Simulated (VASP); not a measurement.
# YB6N (a cell with a defect) in VASP: further runs

Runs on YB6N (a cell with a defect). Level: PBE. Tasks: single point, molecular dynamics.

Everything below comes from runs of VASP 6.6.1. Logs are shortened: lines on timing, memory, paths and dates and some standing lists are left out, and cuts for length are marked.

## (1) Starting point

The cell holds a defect, 8 atoms: a = 4.345 Å, b = 4.401 Å, c = 4.381 Å, α = 89.70°, β = 90.06°, γ = 89.88°.

The cell was built by a generator and needn't be a form met in nature.

## (2) Single point, PBE

Input file INCAR:

```
PREC = Accurate
ENCUT = 520
EDIFF = 1E-7
ISMEAR = 0
SIGMA = 0.1
LREAL = False
LASPH = True
NELM = 80
ALGO = Normal
ISIF = 2
LWAVE = False
LCHARG = False
GGA = PE
NBANDS = 27
```

Input file KPOINTS:

```
regular mesh
0
Gamma
  3 3 3
```

Input file POSCAR:

```
YB6N
1.0
    4.3446310000      0.0046980000     -0.0021970000
    0.0046980000      4.4007660000      0.0115120000
   -0.0021970000      0.0115120000      4.3806910000
Y B N
1 6 1
Direct
    0.9965716866      0.9954011391      0.0216832025
    0.2046455996      0.5347507337      0.4883363277
    0.5053833449      0.1888524218      0.4867435887
    0.8334586582      0.4761020896      0.5166368094
    0.5213643052      0.8099120019      0.4781471075
    0.4761279425      0.5124959194      0.2616863869
    0.5170284567      0.5421962142      0.7947650607
    0.4354615382      0.2463013410     -0.0255703294
```

Potentials or basis: VASP PAW PBE potentials, release 64 (Y_sv, B, N).

Launch:

```sh
cat potpaw_PBE.64/Y_sv/POTCAR potpaw_PBE.64/B/POTCAR potpaw_PBE.64/N/POTCAR > POTCAR
mpirun -np 1 vasp_std > vasp.out
```

OUTCAR:

```text
PREC = Accurate
   ENCUT = 520
   EDIFF = 1E-7
   ISMEAR = 0
   LREAL = False
   LASPH = True
   NELM = 80
   ISIF = 2
   GGA = PE

 ion  position               nearest neighbor table
   1  0.997  0.995  0.022-   8 2.21   8 2.68   5 2.99   2 3.01   7 3.06   3 3.07   4 3.12   3 3.13
                             4 3.13   5 3.14   6 3.15   7 3.18   4 3.22   2 3.23   5 3.26
   2  0.205  0.535  0.488-   6 1.55   4 1.64   5 1.84   7 1.91   3 2.00   1 3.01   1 3.23
   3  0.505  0.189  0.487-   5 1.67   6 1.73   4 1.91   2 2.00   7 2.06   1 3.07   1 3.13
   4  0.833  0.476  0.517-   2 1.64   7 1.86   3 1.91   6 1.92   5 2.00   1 3.12   1 3.13   1 3.22

   5  0.521  0.810  0.478-   6 1.63   3 1.67   7 1.82   2 1.84   4 2.00   1 2.99   1 3.14   1 3.26

   6  0.476  0.512  0.262-   2 1.55   5 1.63   3 1.73   8 1.73   4 1.92   7 2.06   1 3.15
   7  0.517  0.542  0.795-   8 1.56   5 1.82   4 1.86   2 1.91   6 2.06   3 2.06   1 3.06   1 3.18

   8  0.435  0.246  0.974-   7 1.56   6 1.73   1 2.21   1 2.68

  LATTYP: Found a triclinic cell.
 ALAT       =     6.1907077604
 B/A-ratio  =     0.7017992552
 C/A-ratio  =     1.0056564041
 COS(alpha) =     0.0008113255
 COS(beta)  =     0.5056847910
 COS(gamma) =     0.7033258775

  Lattice vectors:

 A1 = (  -4.3493290000,  -4.4054640000,  -0.0093150000)
 A2 = (  -4.3446310000,  -0.0046980000,   0.0021970000)
 A3 = (  -0.0025010000,  -4.4122780000,  -4.3922030000)

Analysis of symmetry for initial positions (statically):
=====================================================================
 Subroutine PRICEL returns:
 Original cell was already a primitive cell.

 Routine SETGRP: Setting up the symmetry group for a
 triclinic supercell.

 Subroutine GETGRP returns: Found  1 space group operations
 (whereof  1 operations were pure point group operations)
 out of a pool of  2 trial point group operations.

The static configuration has the point symmetry C_1 .

Analysis of symmetry for dynamics (positions and initial velocities):
=====================================================================
 Subroutine PRICEL returns:
 Original cell was already a primitive cell.

 Routine SETGRP: Setting up the symmetry group for a
 triclinic supercell.

 Subroutine GETGRP returns: Found  1 space group operations
 (whereof  1 operations were pure point group operations)
 out of a pool of  2 trial point group operations.

The dynamic configuration has the point symmetry C_1 .

 Subroutine INISYM returns: Found  1 space group operations
 (whereof  1 operations are pure point group operations),
 and found     1 'primitive' translations

----------------------------------------------------------------------------------------

                                     Primitive cell

  volume of cell :      83.7568

  direct lattice vectors                    reciprocal lattice vectors
     4.344631000  0.004698000 -0.002197000     0.230169469 -0.000246019  0.000116081
     0.004698000  4.400766000  0.011512000    -0.000246019  0.227234993 -0.000597273
    -0.002197000  0.011512000  4.380691000     0.000116081 -0.000597273  0.228276117

  length of vectors
     4.344634096  4.400783565  4.380706677     0.230169630  0.227235911  0.228276928

  position of ions in fractional coordinates (direct lattice)
     0.996571687  0.995401139  0.021683203
     0.204645600  0.534750734  0.488336328
     0.505383345  0.188852422  0.486743589
     0.833458658  0.476102090  0.516636809
     0.521364305  0.809912002  0.478147107
     0.476127942  0.512495919  0.261686387
     0.517028457  0.542196214  0.794765061
     0.435461538  0.246301341  0.974429671

  ion indices of the primitive-cell ions
   primitive index   ion index
                 1           1
                 2           2
                 3           3
                 4           4
                 5           5
                 6           6
                 7           7
                 8           8

----------------------------------------------------------------------------------------

 KPOINTS: regular mesh

Automatic generation of k-mesh.
 Grid dimensions read from file:
 generate k-points for:    3    3    3

 Generating k-lattice:

  Cartesian coordinates                     Fractional coordinates (reciprocal lattice)
     0.076723156 -0.000082006  0.000038694     0.333333333 -0.000000000  0.000000000
    -0.000082006  0.075744998 -0.000199091    -0.000000000  0.333333333 -0.000000000
     0.000038694 -0.000199091  0.076092039     0.000000000 -0.000000000  0.333333333

  Length of vectors
     0.076723210  0.075745304  0.076092309

  Shift w.r.t. Gamma in fractional coordinates (k-lattice)
     0.000000000  0.000000000  0.000000000

 Subroutine IBZKPT returns following result:
 ===========================================

 Found     14 irreducible k-points:

 Following reciprocal coordinates:
            Coordinates               Weight
  0.000000  0.000000  0.000000      1.000000
  0.333333 -0.000000  0.000000      2.000000
 -0.000000  0.333333  0.000000      2.000000
  0.333333  0.333333 -0.000000      2.000000
 -0.333333  0.333333  0.000000      2.000000
  0.000000  0.000000  0.333333      2.000000
  0.333333 -0.000000  0.333333      2.000000
 -0.333333  0.000000  0.333333      2.000000
  0.000000  0.333333  0.333333      2.000000
  0.333333  0.333333  0.333333      2.000000
 -0.333333  0.333333  0.333333      2.000000
  0.000000 -0.333333  0.333333      2.000000
  0.333333 -0.333333  0.333333      2.000000
 -0.333333 -0.333333  0.333333      2.000000
   k-points           NKPTS =     14   k-points in BZ     NKDIM =     14   number of bands    NBANDS=     27
   number of dos      NEDOS =    301   number of ions     NIONS =      8
   total plane-waves  NPLWV =  41472
   dimension x,y,z NGX =    32 NGY =   36 NGZ =   36
   dimension x,y,z NGXF=    64 NGYF=   72 NGZF=   72
   ions per type =               1   6   1
   NGX,Y,Z   is equivalent  to a cutoff of  12.24, 13.60, 13.66 a.u.
   NGXF,Y,Z  is equivalent  to a cutoff of  24.49, 27.20, 27.32 a.u.
 SYSTEM =  unknown system
   PREC   = accura    normal or accurate (medium, high low for compatibility)
   ISTART =      0    job   : 0-new  1-cont  2-samecut
   ICHARG =      2    charge: 1-file 2-atom 10-const
   ISPIN  =      1    spin polarized calculation?
   LNONCOLLINEAR =      F non collinear calculations
   LSORBIT =      F    spin-orbit coupling
   LASPH  =      T    aspherical Exc in radial PAW
   ENCUT  =  520.0 eV  38.22 Ry    6.18 a.u.   8.08  8.18  8.15*2*pi/ulx,y,z
   NELM   =     80;   NELMIN=  2; NELMDL= -5     # of ELM steps
   EDIFF  = 0.1E-06   stopping-criterion for ELM
   LREAL  =      F    real-space projection
   EDIFFG = 0.1E-05   stopping-criterion for IOM
   NSW    =      0    number of steps for IOM
   IBRION =     -1    ionic relax: 0-MD 1-quasi-New 2-CG
   NFREE  =      0    steps in history (QN), initial steepest desc. (CG)
   ISIF   =      2    stress and relaxation
   ISYM   =      2    0-nonsym 1-usesym 2-fastsym
   POTIM  = 0.5000    time-step for ionic-motion
   TEBEG  =    0.0;   TEEND  =   0.0 temperature during run
   PSTRESS=    0.0 pullay stress
   NELECT =      34.0000    total number of electrons
   NUPDOWN=      -1.0000    fix difference up-down
   EMIN   =  10.00;   EMAX   =-10.00  energy-range for DOS
   EFERMI =   0.00;   METHOD = LEGACY
   ISMEAR =     0;   SIGMA  =   0.10  broadening in eV -4-tet -1-fermi 0-gaus
   EFERMI_NEDOS =   21; number of points for ismear=-14 and -15
   IALGO  =     38    algorithm
   IMIX   =      4    mixing-type and parameters
     AMIX     =   0.40;   BMIX     =  1.00
     AMIX_MAG =   1.60;   BMIX_MAG =  1.00
  volume/ion in A,a.u.               =      10.47        70.65
  Fermi-wavevector in a.u.,A,eV,Ry     =   1.212163  2.290656 19.991577  1.469339
  Thomas-Fermi vector in A             =   2.347656
   LORBIT       =      0    0 simple, 1 ext, 2 COOP (PROOUT), +10 PAW based schemes
   GGA     = PE    functional components
   LHFCALC =     F    Hartree Fock is set to
   AEXX    =    0.0000 exact exchange contribution
   IVDW    =     0    specifies the selected vdW correction
   LEPSILON=     F    determine dielectric tensor
   LRPA    =     F    only Hartree local field effects (RPA)
 non-spin polarized calculation
 Gauss-broadening in eV      SIGMA  =   0.10
  energy-cutoff  :      520.00
  volume of cell :       83.76
 maximum number of plane-waves:      2269
   NGX = 17   NGY = 17   NGZ = 17

 number of electron      34.0000000 magnetization

 Free energy of the ion-electron system (eV)
  ---------------------------------------------------
  ext. energy  EPLUGINS =         0.00000000
  ---------------------------------------------------
  free energy    TOTEN  =       -53.19009521 eV

  energy without entropy =      -53.17294203  energy(sigma->0) =      -53.18151862

 E-fermi :   5.5976     XC(G=0): -10.8148

 val. band max:        5.5598136685   @ k =   0.0000  -0.3333   0.3333
 cond. band min:       5.6419596606   @ k =  -0.3333  -0.3333   0.3333
 fundamental gap:      0.0821459922
 Fermi energy:         5.5975955202

 k-point     1 :       0.0000    0.0000    0.0000
  band No.  band energies     occupation
      1     -38.1865      2.00000
      2     -18.2045      2.00000
      3     -18.1629      2.00000
      4     -18.0942      2.00000
      5     -11.5633      2.00000
      6      -8.0116      2.00000
[... 19 lines left out ...]
     26       9.7446      0.00000
     27      10.6528      0.00000

 k-point     2 :       0.3333   -0.0000    0.0000
  band No.  band energies     occupation
      1     -38.1848      2.00000
      2     -18.2001      2.00000
      3     -18.1902      2.00000
      4     -18.1457      2.00000
      5     -11.3412      2.00000
      6      -7.8953      2.00000
[... 19 lines left out ...]
     26      11.2069      0.00000
     27      11.6649      0.00000

 k-point     3 :      -0.0000    0.3333    0.0000
  band No.  band energies     occupation
      1     -38.1855      2.00000
      2     -18.2184      2.00000
      3     -18.1851      2.00000
      4     -18.0892      2.00000
      5     -11.3752      2.00000
      6      -8.1407      2.00000
[... 19 lines left out ...]
     26      10.5721      0.00000
     27      10.9057      0.00000

 k-point     4 :       0.3333    0.3333   -0.0000
  band No.  band energies     occupation
      1     -38.1838      2.00000
      2     -18.2083      2.00000
      3     -18.1824      2.00000
      4     -18.1657      2.00000
      5     -11.2622      2.00000
      6      -7.9572      2.00000
[... 19 lines left out ...]
     26      10.5984      0.00000
     27      11.2253      0.00000

 k-point     5 :      -0.3333    0.3333    0.0000
  band No.  band energies     occupation
      1     -38.1838      2.00000
      2     -18.2095      2.00000
      3     -18.1841      2.00000
      4     -18.1616      2.00000
      5     -11.2826      2.00000
      6      -7.9186      2.00000
[... 19 lines left out ...]
     26      10.9422      0.00000
     27      11.3857      0.00000

 k-point     6 :       0.0000    0.0000    0.3333
  band No.  band energies     occupation
      1     -38.1854      2.00000
      2     -18.2371      2.00000
      3     -18.1621      2.00000
      4     -18.0900      2.00000
      5     -11.1792      2.00000
      6      -8.8788      2.00000
[... 144 lines left out ...]
      1     -38.1827      2.00000
      2     -18.2282      2.00000
      3     -18.1891      2.00000
      4     -18.1586      2.00000
      5     -10.9566      2.00000
      6      -8.5921      2.00000
[... 19 lines left out ...]
     26      10.8954      0.00000
     27      11.2310      0.00000

 k-point    12 :       0.0000   -0.3333    0.3333
  band No.  band energies     occupation
      1     -38.1844      2.00000
      2     -18.2346      2.00000
      3     -18.1968      2.00000
      4     -18.0852      2.00000
      5     -11.0377      2.00000
      6      -8.7807      2.00000
[... 19 lines left out ...]
     26      11.0044      0.00000
     27      11.1617      0.00000

 k-point    13 :       0.3333   -0.3333    0.3333
  band No.  band energies     occupation
      1     -38.1827      2.00000
      2     -18.2276      2.00000
      3     -18.1896      2.00000
      4     -18.1586      2.00000
      5     -10.9599      2.00000
      6      -8.5863      2.00000
[... 19 lines left out ...]
     26      10.6627      0.00000
     27      11.0178      0.00000

 k-point    14 :      -0.3333   -0.3333    0.3333
  band No.  band energies     occupation
      1     -38.1827      2.00000
      2     -18.2274      2.00000
      3     -18.1867      2.00000
      4     -18.1629      2.00000
      5     -10.9428      2.00000
      6      -8.5949      2.00000
[... 19 lines left out ...]
     26      10.7498      0.00000
     27      11.4584      0.00000

------------------------ aborting loop because EDIFF is reached ----------------------------------------

  FORCE on cell =-STRESS in cart. coord.  units (eV):
  Direction    XX          YY          ZZ          XY          YZ          ZX
  --------------------------------------------------------------------------------------
  -------------------------------------------------------------------------------------
  Total       -4.6792671     -6.5657986      0.3121267      1.2778120      0.6681389     -3.1276178
  in kB      -89.5093119   -125.5966182      5.9706458     24.4431608     12.7807734    -59.8279416
  external PRESSURE =     -69.7117615 kB  Pullay stress =       0.0000000 kB

 VOLUME and BASIS-vectors are now :
 -----------------------------------------------------------------------------
  energy-cutoff  :      520.00
  volume of cell :       83.76
      direct lattice vectors                 reciprocal lattice vectors
     4.344631000  0.004698000 -0.002197000     0.230169469 -0.000246019  0.000116081
     0.004698000  4.400766000  0.011512000    -0.000246019  0.227234993 -0.000597273
    -0.002197000  0.011512000  4.380691000     0.000116081 -0.000597273  0.228276117

 POSITION                                       TOTAL-FORCE (eV/Angst)
 -----------------------------------------------------------------------------------
      4.33436      4.38546      0.10426        -1.163440     -0.511213      0.062561
      0.89055      2.35990      2.14496        -1.103613     -0.139257      1.894989
      2.19552      0.83907      2.13334         0.968282      1.012545      0.194426
      3.62217      2.10508      2.26688        -2.199259      0.924831     -0.003742
      2.26789      3.57219      2.10279        -0.263831      0.303406      1.524489
      2.07043      2.26062      1.15122         2.529697     -1.906907     -4.569875
      2.24710      2.39766      3.48673         0.251090     -1.305548      0.677134
      1.89094      1.09718      4.27055         0.981074      1.622143      0.220017
 -----------------------------------------------------------------------------------
    total drift:                                0.000038     -0.000231      0.000151

  FREE ENERGIE OF THE ION-ELECTRON SYSTEM (eV)
  ---------------------------------------------------
  free  energy   TOTEN  =       -53.1900952110 eV

  energy  without entropy=      -53.1729420329  energy(sigma->0) =      -53.18151862
```

It took 22 s on 1 thread of AMD EPYC 9R45 (Zen 5), shared host; peak memory 0.19 GiB.

What came out:

| Item | Value |
| --- | --- |
| Free energy | -53.1901 eV |
| Pressure | -7.0 GPa |
| Largest force | 5.561 eV/Å |
| Band gap on the k mesh | none (metal or under the smearing width) |

Forces on the atoms (eV/Å):
```
Y   -1.163 -0.511  0.063
B   -1.104 -0.139  1.895
B    0.968  1.013  0.194
B   -2.199  0.925 -0.004
B   -0.264  0.303  1.524
B    2.530 -1.907 -4.570
B    0.251 -1.306  0.677
N    0.981  1.622  0.220
```

Caveat: the k mesh is coarse (spacing up to 0.48 Å⁻¹), so the values aren't converged.

## (3) Single point, PBE

Input file INCAR:

```
PREC     = Accurate       # precision mode
ENCUT    = 520            # plane-wave cutoff, eV
EDIFF    = 1E-7           # SCF threshold, eV
ISMEAR   = 0              # smearing method
SIGMA    = 0.1            # smearing width, eV
LREAL    = False          # projectors in reciprocal space
LASPH    = True           # aspherical terms in the spheres
NELM     = 80             # most SCF steps
ALGO     = Normal         # electronic algorithm
ISIF     = 2              # what is computed and relaxed
LWAVE    = False          # write WAVECAR
LCHARG   = False          # write CHGCAR
GGA      = PE             # functional
NBANDS   = 27             # bands
```

KPOINTS is that of step 2.

Input file POSCAR:

```
YB6N
1.0
    4.3446310000      0.0046980000     -0.0021970000
    0.0046980000      4.4007660000      0.0115120000
   -0.0021970000      0.0115120000      4.3806910000
Y B N
1 6 1
Direct
    0.9982932632      0.9930736141      0.0224480537
    0.1914646451      0.5470065254      0.5093624519
    0.5075604925      0.1889231673      0.4777475122
    0.8328236651      0.4642113586      0.5349922449
    0.5430821648      0.8364426641      0.4707403521
    0.4816763853      0.5233200808      0.2529417807
    0.5381214129      0.5602391795      0.7865160495
    0.4109721797      0.2147845835     -0.0798679236
```

Potentials or basis: VASP PAW PBE potentials, release 64 (Y_sv, B, N).

Launch:

```sh
cat potpaw_PBE.64/Y_sv/POTCAR potpaw_PBE.64/B/POTCAR potpaw_PBE.64/N/POTCAR > POTCAR
mpirun -np 1 vasp_std > vasp.out
```

OUTCAR:

```text
PREC = Accurate
   ENCUT = 520
   EDIFF = 1E-7
   ISMEAR = 0
   LREAL = False
   LASPH = True
   NELM = 80
   ISIF = 2
   GGA = PE

 ion  position               nearest neighbor table
   1  0.998  0.993  0.022-   8 2.09   8 2.77   5 2.87   7 2.95   2 3.01   3 3.05   4 3.05   3 3.10
                             2 3.11   6 3.11   4 3.15   5 3.15   7 3.19   5 3.20   6 3.21   4 3.25
   2  0.191  0.547  0.509-   4 1.60   6 1.69   7 1.93   5 2.00   3 2.09   1 3.01   1 3.11
[... 633 lines left out ...]
  Total       -3.7267923     -2.8946153     -5.9893276      0.8238929      1.8264732     -2.1787987
  in kB      -71.2895011    -55.3708557   -114.5693509     15.7601790     34.9384544    -41.6780597
  external PRESSURE =     -80.4099026 kB  Pullay stress =       0.0000000 kB

 VOLUME and BASIS-vectors are now :
 -----------------------------------------------------------------------------
  energy-cutoff  :      520.00
  volume of cell :       83.76
      direct lattice vectors                 reciprocal lattice vectors
     4.344631000  0.004698000 -0.002197000     0.230169469 -0.000246019  0.000116081
     0.004698000  4.400766000  0.011512000    -0.000246019  0.227234993 -0.000597273
    -0.002197000  0.011512000  4.380691000     0.000116081 -0.000597273  0.228276117

 POSITION                                       TOTAL-FORCE (eV/Angst)
 -----------------------------------------------------------------------------------
      4.34183      4.37523      0.10758        -2.143092     -1.110038      0.346271
      0.83329      2.41401      2.23724         1.764096      0.169362     -0.655011
      2.20500      0.83929      2.09392         0.758799      2.587755      1.457135
      3.61932      2.05296      2.34715        -1.689351      1.633554     -0.812732
      2.36239      3.68896      2.07060        -0.803003     -3.280495      1.026124
      2.09461      2.30818      1.11303         0.882397     -0.589031     -1.954948
      2.33884      2.47706      3.45075        -1.186882     -1.924578      1.921105
      1.78451      0.95774      4.03238         2.417035      2.513471     -1.327943
 -----------------------------------------------------------------------------------
    total drift:                               -0.000217      0.000042      0.000033

  FREE ENERGIE OF THE ION-ELECTRON SYSTEM (eV)
  ---------------------------------------------------
  free  energy   TOTEN  =       -52.3021344220 eV

  energy  without entropy=      -52.2943749320  energy(sigma->0) =      -52.29825468
```

Wall time 24 s (1 thread of AMD EPYC 9R45 (Zen 5), shared host); peak memory 0.18 GiB.

Results:

| Property | Result |
| --- | --- |
| Free energy | -52.3021 eV |
| Pressure | -8.0 GPa |
| Largest force | 3.731 eV/Å |
| Band gap on the k mesh | none (metal or under the smearing width) |

Forces in eV/Å, atoms in the order of the input:
```
Y   -2.143 -1.110  0.346
B    1.764  0.169 -0.655
B    0.759  2.588  1.457
B   -1.689  1.634 -0.813
B   -0.803 -3.280  1.026
B    0.882 -0.589 -1.955
B   -1.187 -1.925  1.921
N    2.417  2.513 -1.328
```

Caveat: the k mesh is coarse (spacing up to 0.48 Å⁻¹), so the values aren't converged.

(Part 1 of 2 ends here.)
